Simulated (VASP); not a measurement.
**MgS in VASP: how settings move the PBE single point**

Aim: see what changed inputs do to the PBE single point of MgS built on the rocksalt prototype, under +5.0 % biaxial strain in x and y, free along z.

Code: VASP 6.6.1. PAW datasets, plane waves. The values are computed, spin-unpolarised, and not measurements.

### Step 1. The cell

The cell comes from an earlier relaxation with r2SCAN in another program, then strained, with the atoms relaxed again.

It is tetragonal, I4/mmm (No. 139); conventional cell a = 3.863 Å, c = 5.067 Å, 18.90 Å³ an atom. Around Mg lie 6 S at 2.53–2.73 Å; around S lie 6 Mg at 2.53–2.73 Å.

Structure file:

```xyz
2
Lattice="0.0000 2.7316 2.5333 2.7316 0.0000 2.5333 2.7316 2.7316 0.0000" Properties=species:S:1:pos:R:3 pbc="T T T"
Mg    0.0000    0.0000    0.0000
S     2.7316    2.7316    2.5333
```

### Step 2. Baseline

Contents of INCAR:

```
ENCUT = 520.000000
SIGMA = 0.020000
EDIFF = 1.00e-07
GGA = PE
PREC = Accurate
IBRION = -1
ISIF = 2
ISMEAR = -1
NBANDS = 11
NELM = 120
NSW = 0
LASPH = .TRUE.
LCHARG = .FALSE.
LWAVE = .FALSE.
LREAL = .FALSE.
```

Contents of KPOINTS:

```
KPOINTS created by Atomic Simulation Environment
0
Gamma
8 8 8
0 0 0
```

Contents of POSCAR:

```
Mg S
 1.0000000000000000
     0.0000000000000000    2.7315938338999999    2.5332669928999998
     2.7315938338999999    0.0000000000000000    2.5332669928999998
     2.7315938338999999    2.7315938338999999    0.0000000000000000
 Mg  S
   1   1
Cartesian
  0.0000000000000000  0.0000000000000000  0.0000000000000000
  2.7315938338999999  2.7315938338999999  2.5332669928999998
```

A file KPOINTS_OPT adds named points for the levels; it doesn't enter the self-consistent loop.

Potentials: the recommended PBE PAW datasets, 8 valence electrons.

Command:

```console
mpirun -np 1 vasp_std
```

The closing lines of the self-consistent loop in OSZICAR:

```text
DAV:  11    -0.844155559822E+01    0.24990E-05   -0.19428E-05  1538   0.196E-02    0.161E-02
DAV:  12    -0.844155576885E+01   -0.17063E-06   -0.98491E-07  1578   0.622E-03    0.378E-03
DAV:  13    -0.844155570752E+01    0.61330E-07   -0.44199E-08   957   0.987E-04
   1 F= -.84415557E+01 E0= -.84415557E+01  d E =-.129136E-10
```

Wall time 18 s (1 MPI rank of Intel Xeon Platinum 8488C, shared host); peak memory 0.19 GiB.

It gives: energy (σ→0) -8.4416 eV, pressure -3.16 GPa, gap on the mesh 2.36 eV.

### Step 3. Variant 1

INCAR, as its differences from that of step 2:

```diff
@@ -9,3 +9,2 @@
 NBANDS = 11
-NELM = 120
 NSW = 0
@@ -15 +14,3 @@
 LREAL = .FALSE.
+NELECT = 7
+NELM = 60
```

KPOINTS is that of step 2.

POSCAR is that of step 2.

Command:

```console
mpirun -np 1 vasp_std
```

Printed to the terminal (iteration lines stand in OSZICAR):

```text
POSCAR found type information on POSCAR MgS
 POSCAR found :  2 types and       2 ions
 LDA part: xc-table for (Slater+PW92), standard interpolation
 POSCAR, INCAR and KPOINTS ok, starting setup
 FFT: planning ... GRIDC
 FFT: planning ... GRID_SOFT
 FFT: planning ... GRID
 WAVECAR not read
 entering main loop
 the old and the new charge density differ
    0.356E+00
```

OSZICAR:

```text
N       E                     dE             d eps       ncg     rms          rms(c)
DAV:   1     0.148089849015E+02    0.14809E+02   -0.27426E+03  1322   0.462E+02
DAV:   2    -0.937764379522E+01   -0.24187E+02   -0.23630E+02  1630   0.864E+01
DAV:   3    -0.105842553175E+02   -0.12066E+01   -0.11972E+01  1644   0.204E+01
DAV:   4    -0.105928353345E+02   -0.85800E-02   -0.85769E-02  1525   0.202E+00
DAV:   5    -0.105929236233E+02   -0.88289E-04   -0.88288E-04  1615   0.206E-01    0.356E+00
DAV:   6    -0.108975710659E+02   -0.30465E+00   -0.26020E-01  1517   0.184E+00    0.169E+00
DAV:   7    -0.108829538611E+02    0.14617E-01   -0.42539E-02  1457   0.961E-01    0.813E-01
DAV:   8    -0.108846205749E+02   -0.16667E-02   -0.21887E-02  1472   0.706E-01    0.214E-01
DAV:   9    -0.108835709116E+02    0.10497E-02   -0.31935E-03  1545   0.213E-01    0.109E-01
DAV:  10    -0.108835715258E+02   -0.61416E-06   -0.88632E-04  1541   0.119E-01    0.122E-01
DAV:  11    -0.108836056541E+02   -0.34128E-04   -0.37517E-05  1588   0.313E-02    0.205E-01
DAV:  12    -0.108835387048E+02    0.66949E-04   -0.44543E-04  1466   0.762E-02    0.143E-02
DAV:  13    -0.108835371250E+02    0.15798E-05   -0.95530E-06  1487   0.170E-02    0.122E-02
DAV:  14    -0.108835364029E+02    0.72205E-06   -0.12567E-06  1547   0.461E-03    0.288E-03
DAV:  15    -0.108835363021E+02    0.10086E-06   -0.15953E-07   886   0.167E-03    0.174E-04
DAV:  16    -0.108835362931E+02    0.89860E-08   -0.53814E-09   811   0.522E-04
   1 F= -.10883536E+02 E0= -.10882296E+02  d E =-.247978E-02
```

OUTCAR, selected sections:

```text
k-points           NKPTS =     59   k-points in BZ     NKDIM =     59   number of bands    NBANDS=     11

   NELECT =       7.0000    total number of electrons

   dimension x,y,z NGX =    28 NGY =   28 NGZ =   30
   dimension x,y,z NGXF=    56 NGYF=   56 NGZF=   60

  energy-cutoff  :      520.00
  volume of cell :       37.80
      direct lattice vectors                 reciprocal lattice vectors
     0.000000000  2.731593834  2.533266993    -0.183043318  0.183043318  0.197373590
     2.731593834  0.000000000  2.533266993     0.183043318 -0.183043318  0.197373590
     2.731593834  2.731593834  0.000000000     0.183043318  0.183043318 -0.197373590

 k-points in reciprocal lattice and weights: KPOINTS created by Atomic Simulation Env
   0.00000000  0.00000000  0.00000000       0.002
   0.12500000 -0.00000000  0.00000000       0.016
   0.25000000 -0.00000000  0.00000000       0.016
   0.37500000 -0.00000000  0.00000000       0.016
   0.50000000 -0.00000000  0.00000000       0.008
   0.12500000  0.12500000  0.00000000       0.004
   0.25000000  0.12500000  0.00000000       0.016
   0.37500000  0.12500000  0.00000000       0.016
[... 51 more k-points ...]

 E-fermi :   1.9635

 k-point     1 :       0.0000    0.0000    0.0000
  band No.  band energies     occupation
      1      -9.6424      2.00000
      2       2.3555      0.00000
      3       2.6668      0.00000
      4       2.6668      0.00000
      5       6.5925      0.00000
      6      11.2583      0.00000
      7      11.2583      0.00000
      8      12.0548      0.00000
      9      13.0953      0.00000
     10      13.9442      0.00000
     11      15.7915      0.00000

 k-point     2 :       0.1250   -0.0000    0.0000
  band No.  band energies     occupation
      1      -9.5251      2.00000
      2       1.7103      1.99999
      3       2.4521      0.00000
      4       2.5621      0.00000
      5       7.3159      0.00000
      6      11.0658      0.00000
      7      11.3927      0.00000
      8      12.0366      0.00000
      9      12.6920      0.00000
     10      13.2942      0.00000
     11      15.9621      0.00000

 k-point     3 :       0.2500   -0.0000    0.0000
  band No.  band energies     occupation
      1      -9.2157      2.00000
      2       0.3002      2.00000
      3       2.3248      0.00000
      4       2.3308      0.00000
      5       8.1053      0.00000
      6      10.8541      0.00000
      7      11.1251      0.00000
      8      11.7353      0.00000
      9      13.5536      0.00000
     10      13.6452      0.00000
     11      15.4037      0.00000

 k-point     4 :       0.3750   -0.0000    0.0000
  band No.  band energies     occupation
      1      -8.8574      2.00000
      2      -0.8604      2.00000
      3       2.1237      0.00066
      4       2.2217      0.00000
      5       8.0726      0.00000
      6      10.2477      0.00000
      7      11.0376      0.00000
      8      12.2283      0.00000
      9      14.9868      0.00000
     10      15.4525      0.00000
     11      15.5090      0.00000

[... the tables of k-points 5 to 59 left out ...]

  Total       -8.7963546     -8.7963546     -7.0754040      0.0000000     -0.0000000      0.0000000
  in kB     -372.7950213   -372.7950213   -299.8600572      0.0000000     -0.0000000      0.0000000
  external PRESSURE =    -348.4833666 kB  Pullay stress =       0.0000000 kB

 POSITION                                       TOTAL-FORCE (eV/Angst)
 -----------------------------------------------------------------------------------
      0.00000      0.00000      0.00000        -0.000000     -0.000000     -0.000000
      2.73159      2.73159      2.53327         0.000000      0.000000      0.000000
 -----------------------------------------------------------------------------------
    total drift:                                0.000000      0.000000      0.000000

  FREE ENERGIE OF THE ION-ELECTRON SYSTEM (eV)
  ---------------------------------------------------
  free  energy   TOTEN  =       -10.8835362931 eV

  energy  without entropy=      -10.8810565161  energy(sigma->0) =      -10.88229640
```

Run time: 19 s. Hardware: 1 MPI rank of Intel Xeon Platinum 8488C, shared host; peak memory 0.17 GiB.

Changed: NELECT = 7, NELM = 60. The run ends normally. Its total energy is on another scale than the reference's; the pressure goes from -3.2 to -34.8 GPa. The pressure of a charged cell depends on the background and is no physical response. The cell is charged, with a uniform background to balance it.

### Step 4. Variant 2

INCAR, as its differences from that of step 2:

```diff
@@ -1,2 +1 @@
-ENCUT = 520.000000
 SIGMA = 0.020000
@@ -15 +14,2 @@
 LREAL = .FALSE.
+ENCUT = 350
```

KPOINTS is that of step 2.

POSCAR is that of step 2.

Command:

```console
mpirun -np 1 vasp_std
```

Standard output, without the iteration lines:

```text
POSCAR found type information on POSCAR MgS
 POSCAR found :  2 types and       2 ions
 LDA part: xc-table for (Slater+PW92), standard interpolation
 POSCAR, INCAR and KPOINTS ok, starting setup
 FFT: planning ... GRIDC
 FFT: planning ... GRID_SOFT
 FFT: planning ... GRID
 WAVECAR not read
 entering main loop
```

OSZICAR:

```text
N       E                     dE             d eps       ncg     rms          rms(c)
DAV:   1     0.151275280706E+02    0.15128E+02   -0.28055E+03  1418   0.413E+02
DAV:   2    -0.790508909346E+01   -0.23033E+02   -0.21548E+02  1627   0.871E+01
DAV:   3    -0.888054369449E+01   -0.97545E+00   -0.97441E+00  1571   0.184E+01
DAV:   4    -0.888644635047E+01   -0.59027E-02   -0.59022E-02  1566   0.176E+00
DAV:   5    -0.888649973131E+01   -0.53381E-04   -0.53380E-04  1619   0.158E-01    0.415E+00
DAV:   6    -0.848392034608E+01    0.40258E+00   -0.91918E-01  1478   0.365E+00    0.321E+00
DAV:   7    -0.844205018527E+01    0.41870E-01   -0.22596E-01  1543   0.200E+00    0.220E+00
DAV:   8    -0.844165441522E+01    0.39577E-03   -0.17448E-02  1412   0.790E-01    0.104E+00
DAV:   9    -0.844122673900E+01    0.42768E-03   -0.11374E-03  1493   0.185E-01    0.367E-01
DAV:  10    -0.844124420159E+01   -0.17463E-04   -0.29683E-04  1523   0.784E-02    0.406E-02
DAV:  11    -0.844124157922E+01    0.26224E-05   -0.19838E-05  1532   0.195E-02    0.165E-02
DAV:  12    -0.844124174893E+01   -0.16971E-06   -0.10265E-06  1569   0.626E-03    0.346E-03
DAV:  13    -0.844124168482E+01    0.64108E-07   -0.42507E-08   945   0.966E-04
   1 F= -.84412417E+01 E0= -.84412417E+01  d E =-.110413E-10
```

Parts of OUTCAR:

```text
k-points           NKPTS =     59   k-points in BZ     NKDIM =     59   number of bands    NBANDS=     11

   NELECT =       8.0000    total number of electrons

   dimension x,y,z NGX =    24 NGY =   24 NGZ =   24
   dimension x,y,z NGXF=    48 NGYF=   48 NGZF=   48

  energy-cutoff  :      350.00
  volume of cell :       37.80
      direct lattice vectors                 reciprocal lattice vectors
     0.000000000  2.731593834  2.533266993    -0.183043318  0.183043318  0.197373590
     2.731593834  0.000000000  2.533266993     0.183043318 -0.183043318  0.197373590
     2.731593834  2.731593834  0.000000000     0.183043318  0.183043318 -0.197373590

 k-points in reciprocal lattice and weights: KPOINTS created by Atomic Simulation Env
   0.00000000  0.00000000  0.00000000       0.002
   0.12500000 -0.00000000  0.00000000       0.016
   0.25000000 -0.00000000  0.00000000       0.016
   0.37500000 -0.00000000  0.00000000       0.016
   0.50000000 -0.00000000  0.00000000       0.008
   0.12500000  0.12500000  0.00000000       0.004
   0.25000000  0.12500000  0.00000000       0.016
   0.37500000  0.12500000  0.00000000       0.016
[... 51 more k-points ...]

 E-fermi :   3.6138

 k-point     1 :       0.0000    0.0000    0.0000
  band No.  band energies     occupation
      1      -9.1840      2.00000
      2       2.8587      2.00000
      3       3.2239      2.00000
      4       3.2239      2.00000
      5       6.2969      0.00000
      6      10.8909      0.00000
      7      10.8909      0.00000
      8      11.6307      0.00000
      9      12.8845      0.00000
     10      13.7997      0.00000
     11      15.0712      0.00000

 k-point     2 :       0.1250   -0.0000    0.0000
  band No.  band energies     occupation
      1      -9.0495      2.00000
      2       2.0619      2.00000
      3       2.9667      2.00000
      4       3.0995      2.00000
      5       7.1195      0.00000
      6      10.6994      0.00000
      7      11.0325      0.00000
      8      11.6353      0.00000
      9      12.3693      0.00000
     10      12.9905      0.00000
     11      15.2919      0.00000

 k-point     3 :       0.2500   -0.0000    0.0000
  band No.  band energies     occupation
      1      -8.6892      2.00000
      2       0.4556      2.00000
      3       2.8227      2.00000
      4       2.8306      2.00000
      5       7.7809      0.00000
      6      10.4367      0.00000
      7      10.9146      0.00000
      8      11.4044      0.00000
      9      13.2702      0.00000
     10      13.3043      0.00000
     11      14.6960      0.00000

 k-point     4 :       0.3750   -0.0000    0.0000
  band No.  band energies     occupation
      1      -8.2585      2.00000
      2      -0.8504      2.00000
      3       2.5957      2.00000
      4       2.7072      2.00000
      5       7.6258      0.00000
      6       9.7963      0.00000
      7      10.6409      0.00000
      8      12.1792      0.00000
      9      14.3525      0.00000
     10      15.1459      0.00000
     11      15.3079      0.00000

[... the tables of k-points 5 to 59 left out ...]

  Total       -1.2095671     -1.2095671      0.2056014      0.0000000      0.0000000      0.0000000
  in kB      -51.2622136    -51.2622136      8.7135179      0.0000000      0.0000000      0.0000000
  external PRESSURE =     -31.2703031 kB  Pullay stress =       0.0000000 kB

 POSITION                                       TOTAL-FORCE (eV/Angst)
 -----------------------------------------------------------------------------------
      0.00000      0.00000      0.00000         0.000000      0.000000      0.000000
      2.73159      2.73159      2.53327        -0.000000     -0.000000      0.000000
 -----------------------------------------------------------------------------------
    total drift:                               -0.000000     -0.000000      0.000000

  FREE ENERGIE OF THE ION-ELECTRON SYSTEM (eV)
  ---------------------------------------------------
  free  energy   TOTEN  =        -8.4412416848 eV

  energy  without entropy=       -8.4412416848  energy(sigma->0) =       -8.44124168
```

Wall time 8.1 s (1 MPI rank of Intel Xeon Platinum 8488C, shared host); peak memory 0.14 GiB.

Changed: ENCUT = 350. VASP runs to the end. Against the reference the energy moves by +0.2 meV/atom.

### Step 5. Variant 3

Contents of INCAR:

```
ENCUT = 520.000000
SIGMA = 0.020000
EDIFF = 1.00e-07
PREC = Accurate
IBRION = -1
ISIF = 2
ISMEAR = -1
NBANDS = 11
NSW = 0
LASPH = .TRUE.
LCHARG = .FALSE.
LWAVE = .FALSE.
LREAL = .FALSE.
METAGGA = RTPSS
NELM = 84
```

Contents of KPOINTS:

```
KPOINTS created by Atomic Simulation Environment
0
Gamma
2 2 2
0 0 0
```

POSCAR is that of step 2.

Command:

```console
mpirun -np 1 vasp_std
```

Standard output, without the iteration lines:

```text
POSCAR found type information on POSCAR MgS
 POSCAR found :  2 types and       2 ions
 -----------------------------------------------------------------------------
|                                                                             |
|                                                                             |
|     You enforced a specific xc type in the INCAR file but a different       |
|     I HOPE YOU KNOW WHAT YOU ARE DOING!                                     |
|                                                                             |
 -----------------------------------------------------------------------------

 LDA part: xc-table for (None), standard interpolation
 POSCAR, INCAR and KPOINTS ok, starting setup
 FFT: planning ... GRIDC
 FFT: planning ... GRID_SOFT
 FFT: planning ... GRID
 WAVECAR not read
 entering main loop
```

OSZICAR:

```text
N       E                     dE             d eps       ncg     rms          rms(c)
DAV:   1     0.330307865370E+02    0.33031E+02   -0.39538E+03    88   0.681E+02
DAV:   2    -0.722498606227E+01   -0.40256E+02   -0.38279E+02   136   0.145E+02
DAV:   3    -0.985833986948E+01   -0.26334E+01   -0.26249E+01   136   0.372E+01
DAV:   4    -0.988034059332E+01   -0.22001E-01   -0.21984E-01   149   0.365E+00
DAV:   5    -0.988037766927E+01   -0.37076E-04   -0.37072E-04   138   0.182E-01    0.561E+00
DAV:   6    -0.100640071525E+02   -0.18363E+00   -0.54296E+00    88   0.255E+01    0.256E+00
DAV:   7    -0.999675493372E+01    0.67252E-01   -0.13812E+00   100   0.521E+00    0.196E+00
DAV:   8    -0.998667571085E+01    0.10079E-01   -0.36452E-02   109   0.124E+00    0.201E+00
DAV:   9    -0.999448003823E+01   -0.78043E-02   -0.50113E-03    94   0.606E-01    0.553E-01
DAV:  10    -0.998926658273E+01    0.52135E-02   -0.28149E-02    94   0.689E-01    0.600E-01
DAV:  11    -0.998986030033E+01   -0.59372E-03   -0.57261E-04   109   0.187E-01    0.386E-01
DAV:  12    -0.998989513418E+01   -0.34834E-04   -0.12210E-05   105   0.306E-02    0.803E-02
DAV:  13    -0.998989769633E+01   -0.25622E-05   -0.98443E-06   100   0.138E-02    0.116E-01
DAV:  14    -0.998989458877E+01    0.31076E-05   -0.19708E-06   103   0.930E-03    0.101E-02
DAV:  15    -0.998989433532E+01    0.25345E-06   -0.10790E-07   117   0.238E-03    0.144E-02
DAV:  16    -0.998989478599E+01   -0.45067E-06   -0.26945E-08    59   0.127E-03    0.274E-03
DAV:  17    -0.998989472964E+01    0.56359E-07   -0.10819E-09    62   0.264E-04
   1 F= -.99898947E+01 E0= -.99898947E+01  d E =-.301089E-11
```

From OUTCAR:

```text
k-points           NKPTS =      4   k-points in BZ     NKDIM =      4   number of bands    NBANDS=     11

   NELECT =       8.0000    total number of electrons

   dimension x,y,z NGX =    28 NGY =   28 NGZ =   30
   dimension x,y,z NGXF=    56 NGYF=   56 NGZF=   60

  energy-cutoff  :      520.00
  volume of cell :       37.80
      direct lattice vectors                 reciprocal lattice vectors
     0.000000000  2.731593834  2.533266993    -0.183043318  0.183043318  0.197373590
     2.731593834  0.000000000  2.533266993     0.183043318 -0.183043318  0.197373590
     2.731593834  2.731593834  0.000000000     0.183043318  0.183043318 -0.197373590

 k-points in reciprocal lattice and weights: KPOINTS created by Atomic Simulation Env
   0.00000000  0.00000000  0.00000000       0.125
   0.50000000 -0.00000000  0.00000000       0.500
   0.50000000  0.50000000  0.00000000       0.125
   0.50000000  0.00000000  0.50000000       0.250

 E-fermi :   4.0446

 k-point     1 :       0.0000    0.0000    0.0000
  band No.  band energies     occupation
      1      -9.2249      2.00000
      2       3.1661      2.00000
      3       3.5408      2.00000
      4       3.5408      2.00000
      5       6.7824      0.00000
      6      11.2194      0.00000
      7      11.2194      0.00000
      8      11.9106      0.00000
      9      13.3248      0.00000
     10      14.2766      0.00000
     11      15.4275      0.00000

 k-point     2 :       0.5000   -0.0000    0.0000
  band No.  band energies     occupation
      1      -8.0062      2.00000
      2      -1.3005      2.00000
      3       2.7762      2.00000
      4       2.9470      2.00000
      5       7.7494      0.00000
      6       9.8595      0.00000
      7      10.7666      0.00000
      8      13.0590      0.00000
      9      15.1263      0.00000
     10      17.4230      0.00000
     11      18.2253      0.00000

 k-point     3 :       0.5000    0.5000    0.0000
  band No.  band energies     occupation
      1      -7.5037      2.00000
      2      -0.5855      2.00000
      3       1.5843      2.00000
      4       1.5843      2.00000
      5       5.8293      0.00000
      6       7.6044      0.00000
      7      15.4856      0.00000
      8      16.0535      0.00000
      9      16.0535      0.00000
     10      16.4315      0.00000
     11      18.7467      0.00000

 k-point     4 :       0.5000    0.0000    0.5000
  band No.  band energies     occupation
      1      -7.7472      2.00000
      2      -0.6859      2.00000
      3       1.5909      2.00000
      4       2.2174      2.00000
      5       6.1776      0.00000
      6       7.9520      0.00000
      7      14.7269      0.00000
      8      15.5103      0.00000
      9      16.0775      0.00000
     10      17.5956      0.00000
     11      18.6340      0.00000

  Total        0.1145457      0.1145457      1.4168192      0.0000000      0.0000000     -0.0000000
  in kB        4.8545190      4.8545190     60.0456854      0.0000000      0.0000000     -0.0000000
  external PRESSURE =      23.2515745 kB  Pullay stress =       0.0000000 kB

 POSITION                                       TOTAL-FORCE (eV/Angst)
 -----------------------------------------------------------------------------------
      0.00000      0.00000      0.00000        -0.000000      0.000000     -0.000000
      2.73159      2.73159      2.53327         0.000000     -0.000000      0.000000
 -----------------------------------------------------------------------------------
    total drift:                                0.000000      0.000000     -0.000000

  FREE ENERGIE OF THE ION-ELECTRON SYSTEM (eV)
  ---------------------------------------------------
  free  energy   TOTEN  =        -9.9898947296 eV

  energy  without entropy=       -9.9898947296  energy(sigma->0) =       -9.98989473
```

Run time: 18 s. Hardware: 1 MPI rank of Intel Xeon Platinum 8488C, shared host; peak memory 0.16 GiB.

Changed: METAGGA = RTPSS, NELM = 84, mesh 2×2×2. VASP runs to the end. Its total energy is on another scale than the reference's; the pressure goes from -3.2 to 2.3 GPa, the gap on the mesh goes from 2.36 to 2.29 eV. The functional is now revTPSS, on datasets made with PBE. These settings are too coarse to quote the result as the crystal's.

[end of part 1 of 2]
